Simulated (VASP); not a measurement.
Input for VASP

**KPOINTS**
```
Automatic mesh
0
Gamma
9 9 9
0 0 0
```

File POSCAR:
```
CuZn
1
    3.0090000000     0.0000000000     0.0000000000
    0.0000000000     3.0090000000     0.0000000000
    0.0000000000     0.0000000000     3.0090000000
Zn Cu
1 1
Direct
  0.5398803589   0.5166168162   0.5000000000
  0.0000000000   0.0000000000   0.0000000000
```

### INCAR
```
SYSTEM = CuZn
PREC = Accurate
ENCUT = 400
EDIFF = 1E-6
NELM = 100
ALGO = Normal
LREAL = .FALSE.
LASPH = .TRUE.
ISMEAR = 1
SIGMA = 0.1
GGA = PE
LMAXMIX = 4
LWAVE = .FALSE.
LCHARG = .FALSE.
ISIF = 2
IBRION = 2
NSW = 0
EDIFFG = -0.01
```

POTCAR, in this order: Zn Cu (PBE.64 set). Program: vasp_std.

Does this input run properly? What does VASP do?

There is a fault: NSW = 0, so the ions never move. The run ends without an error. Against the sound run, the energy per atom (σ→0) rises by 0.016 eV/atom; the pressure rises by 0.55 GPa; the largest force goes up by 0.482 eV/Å.

File standard output:
```
 POSCAR found type information on POSCAR ZnCu
 POSCAR found :  2 types and       2 ions
 Reading from existing POTCAR
 Reading from existing POTCAR
 LDA part: xc-table for (Slater+PW92), standard interpolation
 POSCAR, INCAR and KPOINTS ok, starting setup
 WAVECAR not read
 entering main loop
       N       E                     dE             d eps       ncg     rms          rms(c)
DAV:   1     0.102684763609E+03    0.10268E+03   -0.99078E+03  6358   0.208E+03
DAV:   2    -0.323421297229E+01   -0.10592E+03   -0.10299E+03  6157   0.306E+02
DAV:   3    -0.595620988389E+01   -0.27220E+01   -0.27134E+01  7663   0.666E+01
DAV:   4    -0.597396071465E+01   -0.17751E-01   -0.17749E-01  7011   0.469E+00
DAV:   5    -0.597420664339E+01   -0.24593E-03   -0.24592E-03  8320   0.596E-01    0.906E+00
DAV:   6    -0.591841170213E+01    0.55795E-01   -0.17210E+01  6531   0.105E+02    0.615E+00
DAV:   7    -0.496056032601E+01    0.95785E+00   -0.38414E+00  6416   0.986E+01    0.204E+00
DAV:   8    -0.496570841046E+01   -0.51481E-02   -0.21793E-01  8635   0.691E+00    0.119E+00
DAV:   9    -0.495642316478E+01    0.92852E-02   -0.26223E-02  7307   0.405E+00    0.553E-02
DAV:  10    -0.495643644078E+01   -0.13276E-04   -0.73135E-04  9443   0.570E-01    0.302E-02
DAV:  11    -0.495642987940E+01    0.65614E-05   -0.62275E-05  8614   0.203E-01    0.133E-02
DAV:  12    -0.495642936914E+01    0.51026E-06   -0.21988E-06  4903   0.349E-02
   1 F= -.49564294E+01 E0= -.49565807E+01  d E =0.454039E-03
```

File OUTCAR:
```
------------------------ aborting loop because EDIFF is reached ----------------------------------------
  FORCE on cell =-STRESS in cart. coord.  units (eV):
  Direction    XX          YY          ZZ          XY          YZ          ZX
  --------------------------------------------------------------------------------------
  Total       -0.7558979     -0.6717393     -0.6502082      0.0890100      0.0000000      0.0000000
  in kB      -44.4536219    -39.5043383    -38.2381111      5.2345932      0.0000000      0.0000000
  external PRESSURE =     -40.7320238 kB  Pullay stress =       0.0000000 kB
  volume of cell :       27.24
      direct lattice vectors                 reciprocal lattice vectors
     3.009000000  0.000000000  0.000000000     0.332336324  0.000000000  0.000000000
     0.000000000  3.009000000  0.000000000     0.000000000  0.332336324  0.000000000
     0.000000000  0.000000000  3.009000000     0.000000000  0.000000000  0.332336324
 POSITION                                       TOTAL-FORCE (eV/Angst)
 -----------------------------------------------------------------------------------
      1.62450      1.55450      1.50450        -0.446146     -0.196222      0.000000
      0.00000      0.00000      0.00000         0.446146      0.196222      0.000000
 -----------------------------------------------------------------------------------
    total drift:                               -0.000726     -0.000743     -0.000071
  FREE ENERGIE OF THE ION-ELECTRON SYSTEM (eV)
  ---------------------------------------------------
  free  energy   TOTEN  =        -4.9564293691 eV

  energy  without entropy=       -4.9568834085  energy(sigma->0) =       -4.95658072
```
(Selected blocks of OUTCAR.)

To mend it, set NSW = 40.

The mended run (PBE GGA, plane waves, VASP's PBE PAW potentials (set 64)) converges, and its OSZICAR ends with
```
   5 F= -.49877979E+01 E0= -.49879584E+01  d E =-.101734E-04
```

The compound is CuZn in the CsCl type structure. The cell was not relaxed at this level, atoms are displaced from their ideal sites. The electron count is odd and the run is not spin-polarised, which forces a metal.
